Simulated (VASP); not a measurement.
VASP runs on MoPt (space group P1) share one base input (LDA (Ceperley-Alder, Perdew-Zunger), plane waves, VASP's LDA PAW potentials (set 64)) and change the settings named in each case.

### POSCAR
```
MoPt
1
    4.4766100000     0.0000000000     0.0000000000
    0.0000000000     2.7337300000     0.0000000000
    0.0000000000     0.0000000000     4.9584000000
Mo Pt
2 2
Direct
  0.2600270000   0.0172100000   0.1601830000
  0.7498070000   0.0049300000   0.8433570000
  0.2410060000   0.4872050000   0.6448380000
  0.7491600000   0.4906550000   0.3516220000
```

**KPOINTS**
```
Automatic mesh
0
Gamma
4 7 4
0 0 0
```

**INCAR**
```
! general
SYSTEM  = MoPt
PREC    = Accurate
ENCUT   = 300
LREAL   = .FALSE.
LASPH   = .TRUE.

! electronic loop
EDIFF   = 1E-6
NELM    = 100
ALGO    = Normal
LMAXMIX = 6

! smearing
ISMEAR  = 0
SIGMA   = 0.272

! ions
ISIF    = 2

! output
LWAVE   = .FALSE.
LCHARG  = .FALSE.
```

POTCAR, in this order: Mo_sv Pt (LDA.64 set). Program: vasp_std.

```json
[
 {"change": "base run", "E(σ→0) (eV/atom)": "-10.1389", "pressure (GPa)": "-9.03", "largest force (eV/Å)": "1.568", "−TS (eV)": "-0.0912"},
 {"change": "GGA = PS, POTCAR Mo_sv Pt (PBE.64 set)", "E(σ→0) (eV/atom)": "-9.6955", "pressure (GPa)": "-4.76", "largest force (eV/Å)": "1.611", "−TS (eV)": "-0.0897"},
 {"change": "GGA_COMPAT = .FALSE., LNONCOLLINEAR = .TRUE., LSORBIT = .TRUE., MAGMOM = 0.0 0.0 0.0 0.0 0.0 0.0 0.0 0.0 0.0 0.0 0.0 0.0, program vasp_ncl", "E(σ→0) (eV/atom)": "-10.3754", "pressure (GPa)": "?", "largest force (eV/Å)": "?", "−TS (eV)": "?"},
 {"change": "KPOINTS 4×6×3 Γ-centred mesh", "E(σ→0) (eV/atom)": "-10.1469", "pressure (GPa)": "?", "largest force (eV/Å)": "?", "−TS (eV)": "?"}
]
```

Problem. Some entries are withheld; supply them.

Solution. 
- GGA_COMPAT = .FALSE., LNONCOLLINEAR = .TRUE., LSORBIT = .TRUE., MAGMOM = 0.0 0.0 0.0 0.0 0.0 0.0 0.0 0.0 0.0 0.0 0.0 0.0, program vasp_ncl, pressure (GPa): -9.07
- GGA_COMPAT = .FALSE., LNONCOLLINEAR = .TRUE., LSORBIT = .TRUE., MAGMOM = 0.0 0.0 0.0 0.0 0.0 0.0 0.0 0.0 0.0 0.0 0.0 0.0, program vasp_ncl, largest force (eV/Å): 1.559
- GGA_COMPAT = .FALSE., LNONCOLLINEAR = .TRUE., LSORBIT = .TRUE., MAGMOM = 0.0 0.0 0.0 0.0 0.0 0.0 0.0 0.0 0.0 0.0 0.0 0.0, program vasp_ncl, −TS (eV): -0.0925
- KPOINTS 4×6×3 Γ-centred mesh, pressure (GPa): -9.29
- KPOINTS 4×6×3 Γ-centred mesh, largest force (eV/Å): 1.512
- KPOINTS 4×6×3 Γ-centred mesh, −TS (eV): -0.0881

Energies of different potentials or functionals have different zeros.  Unless said otherwise, spin-orbit coupling is left out, though it shifts the bands of the heavy elements here. At 300 eV the pressure can carry a Pulay error.

Left out are runs that ran out of time, are held back, or changed the cell or the kind of run, fixed moments of cells without a moment, rows past the twelfth, gaps on odd meshes, pressures of charged cells and columns that move by less than the noise.

The structure comes from a computed database's MoPt entry; how it stands against other phases isn't given here. The cell was not relaxed at this level, its atoms were moved at random.
